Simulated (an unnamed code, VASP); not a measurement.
**Cross-check of SnS2 between VASP and the unnamed code**

Wanted: the spread between two codes on one cell, functional and k mesh. The cell is taken from a series of runs on this material, whose earlier steps may have relaxed, scaled, displaced or heated it; both programs get it as it stands.

Calculated with the unnamed code; plane waves, with VASP 6.6.1 beside it; PBE.

**1. The structure**

The cell holds 3 atoms: 1 Sn and 2 S. Its edges and angles: a = 3.542 Å, b = 3.542 Å, c = 30.000 Å, α = 90.0°, β = 90.0°, γ = 120.0°. Vacuum lies along c.

Coordinates:

```cif
data_structure
_symmetry_space_group_name_H-M 'P 1'
_symmetry_Int_Tables_number 1
_cell_length_a 3.5424
_cell_length_b 3.5424
_cell_length_c 30.0000
_cell_angle_alpha 90.000
_cell_angle_beta 90.000
_cell_angle_gamma 120.000
_cell_volume 326.02
loop_
_atom_site_label
_atom_site_type_symbol
_atom_site_fract_x
_atom_site_fract_y
_atom_site_fract_z
_atom_site_occupancy
Sn1 Sn 0.33333 0.66667 0.33333 1
S2 S 0.66667 0.33333 0.38745 1
S3 S 0.66667 0.33333 0.27922 1
```

**2. The unnamed code: zone-centre phonons, PBE, pair 1**

The unnamed code runs on its PAW soft_1 files.

Second derivatives magnify differences that forces hide, and they need a tight electronic threshold.

input.yaml reads:

```yaml
crystal:
  lattice:
    - [3.5423898704, 0.0, 0.0]
    - [-1.7711949352, 3.0677996179, 0.0]
    - [0.0, 0.0, 30.0]
  atoms:
    - { symbol: Sn, position: [0.3333333333, 0.6666666667, 0.3333333333] }
    - { symbol: S, position: [0.6666666667, 0.3333333333, 0.3874454018] }
    - { symbol: S, position: [0.6666666667, 0.3333333333, 0.2792212649] }
  periodic: [true, true, false]
kpoints:
  mp_grid: { grid: [9, 9, 1] }
hamiltonian:
  xc: pbe
  pseudopotentials: { kind: paw, paw: { folder: soft_1 } }
scf:
  occupations: { method: fixed }
output:
  eigenvalues: true
phonons:
  method: dfpt
```

Started as:

```
> dft run input.yaml --threads 4 --pin off --max-ram 16384MiB --backend cpu --events-out ev --progress --plain --runs-dir out
```

Numbers of over 12 decimals in the logs are rounded to 6 here.

The program printed:

```text
Engine: dft, aarch64-unknown-linux-gnu
Pseudopotentials: kind: paw
Pseudopotential: Sn, paw, valence charge 14, recommended cutoff 420 eV (normal), soft_1/Sn.paw
Pseudopotential: S, paw, valence charge 6, recommended cutoff 420 eV (normal), soft_1/S.paw
Functional definition: PBE
  parameter kappa = 0.804
  parameter beta = 0.066725
  exchange = pbe_x(kappa = kappa, mu = beta*pi^2/3)
  correlation = pbe_c(beta = beta)
Crystal: 3 atoms, lattice volume = 326.020 Å³
Basis set: ecut = 420 eV, 6311 PW (Γ), exchange–correlation on 48×48×432 points (8 copies of the dense FFT grid, shifted against one another)
Bands: 17, of which v1, the nominal top of the filled ones, is band 13 counted from 1 (12 counted from 0)
Symmetry: 12 space group operations
k-points: 25 of 81 (irreducible under 2 space group operations, time reversal used)
Non-local potential: Sn, projectors of the file, l = 0: 2, l = 1: 2, l = 2: 2, l = 3: 1
Non-local potential: S, projectors of the file, l = 0: 2, l = 1: 2, l = 2: 1
PAW form: soft (Blöchl's): semilocal exchange-correlation on the pseudo side does not see the compensation charge
PAW one-centre angular grid: Sn, 590 points (default); XC on 64 Gauss nodes
PAW one-centre angular grid: S, 110 points (default); XC on 64 Gauss nodes
Initial density: superposition of atomic densities (neutral atoms: chi_scale 0, normalization atom)
Initial wavefunctions: pseudopotential atomic-orbital guess
Functional: x = pbe(κ = 0.804, μ = 0.219515), c = pbe(β = 0.066725)
SCF iter   1: F=—  HF=-7829.305332 eV  |F-HF|=—  |Δ(HF+E_count)|=         —  Δρ=1.91e-2  dr2=2.17e0  ethr=3.10e-3  ⟨swp⟩=8.6  Hψ=2807  notcnv=0  defer=48
preconditioner: auto → none  [insulator: Δε(μ)=1.350 eV  Ē_g=15.303 eV  n_scr=16 (ndim 8)  ℏωp=10.5 eV  f_vac=0.757  ε∞_Penn≈1.5]
SCF iter   2: F=—  HF=-7828.848426 eV  |F-HF|=—  |Δ(HF+E_count)|=   4.57e-1  Δρ=9.94e-3  dr2=7.95e-1  ethr=3.10e-3  ⟨swp⟩=5.0  Hψ=1450  notcnv=0  defer=50
SCF iter   3: F=—  HF=-7828.678901 eV  |F-HF|=—  |Δ(HF+E_count)|=   1.70e-1  Δρ=4.87e-3  dr2=9.32e-2  ethr=3.06e-3  ⟨swp⟩=4.2  Hψ=933  notcnv=0  defer=50
SCF iter   4: F=—  HF=-7828.667767 eV  |F-HF|=—  |Δ(HF+E_count)|=   1.11e-2  Δρ=2.03e-3  dr2=8.98e-3  ethr=3.58e-4  ⟨swp⟩=3.8  Hψ=917  notcnv=0  defer=50
SCF iter   5: F=—  HF=-7828.667681 eV  |F-HF|=—  |Δ(HF+E_count)|=   8.60e-5  Δρ=3.32e-4  dr2=2.38e-4  ethr=3.45e-5  ⟨swp⟩=3.6  Hψ=767  notcnv=0  defer=50
SCF iter   6: F=—  HF=-7828.667794 eV  |F-HF|=—  |Δ(HF+E_count)|=   1.13e-4  Δρ=6.53e-5  dr2=8.88e-6  ethr=9.16e-7  ⟨swp⟩=3.0  Hψ=909  notcnv=0  defer=50
SCF iter   7: F=—  HF=-7828.667796 eV  |F-HF|=—  |Δ(HF+E_count)|=   1.41e-6  Δρ=1.91e-5  dr2=1.69e-6  ethr=3.41e-8  ⟨swp⟩=3.3  Hψ=981  notcnv=0  defer=50
SCF iter   8: F=—  HF=-7828.667842 eV  |F-HF|=—  |Δ(HF+E_count)|=   4.64e-5  Δρ=4.67e-6  dr2=1.09e-7  ethr=6.49e-9  ⟨swp⟩=2.6  Hψ=791  notcnv=0  defer=50
SCF iter   9: F=—  HF=-7828.667842 eV  |F-HF|=—  |Δ(HF+E_count)|=   3.68e-8  Δρ=1.35e-6  dr2=7.24e-9  ethr=4.18e-10  ⟨swp⟩=3.2  Hψ=907  notcnv=0  defer=50
SCF iter  10: F=—  HF=-7828.667842 eV  |F-HF|=—  |Δ(HF+E_count)|=   2.16e-9  Δρ=1.44e-7  dr2=1.69e-10  ethr=2.78e-11  ⟨swp⟩=3.2  Hψ=994  notcnv=0  defer=50
SCF iter  11: F=-7828.667842 eV  HF=-7828.667842 eV  |F-HF|=3.64e-12  |Δ(HF+E_count)|=  4.18e-11  Δρ=4.20e-8  dr2=3.59e-12  ethr=1.00e-12  ⟨swp⟩=22.6  Hψ=5497  notcnv=0
SCF 1 converged in 11 iterations: F = -7828.667842 eV  dr2 = 3.59e-12
  greatest PAW one-centre occupation: 0.993 electrons in one spin orbital (limit 2), on the Sn atom at site 0 (counted from 0), in its partial waves of l = 2
DFPT response loops at Γ: preconditioner auto → none (the input reference at scf.mixing.eps_inf says where Resta's filter doesn't serve); β = 0.50; Broyden in place of MSR1
SCF converged after 11 iterations
Free energy (F): -7828.667842 eV
Harris-Foulkes:  -7828.667842 eV  (|F-HF|=3.64e-12)
Internal energy: -7828.667842 eV  (E = F + TS)
E sigma→0 (E₀):  -7828.667842 eV
Fermi energy:    -6.256841 eV
--- Per-component energies (eV) ---
  E_band       = -460.998322
  E_kinetic    = 378.958963
  E_local      = -35597.210996  (includes V_loc(G=0)·N_el)
  E_nonlocal   = 214.449827
  E_hartree    = 17566.343919
  E_xc         = -302.046801
  E_vxc        = -243.670140  (∫ρ·V_xc dr)
  E_paw        = -5588.886436  (= ΣΔE_a)
  E_vpaw       = -346.214190  (= ΣTr[D̂ρ^β])
  E_aug_tail   = 0.000297  (compensation charges beyond the density's cutoff)
  E_ewald      = 15499.723387
  E_smearing   = -0.000000  (= −TS)
  E_closure    = -0.000000  (closes the sum)
  Σ components = -7828.667842   (vs F -7828.667842, Δ=0.00e0)
--- Band table (eV; the first three rows and the last of 25) ---
  k-point 0: bands = [... 9 lower, -6.9904, -6.9904, -6.2568, -6.2568, -5.0058, -1.4822, -1.0504, -1.0504]
  k-point 1: bands = [... 9 lower, -7.9477, -7.2289, -6.8818, -6.3479, -4.4140, -1.6789 (-1.6789°), -0.9100, -0.7976]
  k-point 2: bands = [... 9 lower, -8.4719, -7.7440, -7.3817, -6.5628, -4.2542, -2.5269, -0.4391, -0.4075]
  k-point 24: bands = [... 9 lower, -9.7396, -9.6884, -7.7042, -6.8673, -4.4843, -2.7585, -0.6252, 0.1046]
  ° read free of the cell's end (the report's vacuum.weakly_bound_levels)
--- Phonons (Γ-DFPT): 4 representative perturbations + reference, on 25 of 81 k-points (Σ response iterations 19) ---
  k mesh reduced under 2 symmetry operations, with k and −k counted as one. Each operation leaves every solved perturbation unchanged. A smaller set is not used because it would not reduce the number of displacements times k-points to solve
  ASR residual: 5.145e-5 → 0.000e0 eV/Å²; symmetrization residual: 1.763e-5 eV/Å²
  ASR residual per site (eV/Å²): 5.14e-5 2.67e-5 2.67e-5
  Γ frequencies (cm⁻¹): -104.27 -104.27 0.00 0.00 0.00 195.02 195.02 350.98 354.96
  non-analytic LO–TO correction: not included (Born effective charges unavailable; polar crystals: no LO–TO splitting at Γ)
```

It took 25 s on 4 threads of Arm Neoverse V1, shared host; peak memory 0.94 GiB.

(Continued in part 2 of 3.)

[Lines on the potential files, build, host, timing and source positions are cut from VASP's logs without a mark.]

[Logs are printed without paths, hosts, clocks, repeated set-up lines and the standing remarks that a program may print on its own settings, such as how far it seeks lower states.]

[Hosts, paths, dates, database ids (printed as entryN), source tags and the programs' standing remarks are cut or masked in the printed files.]

[VASP runs that did not converge can be left out without a line of their own.]
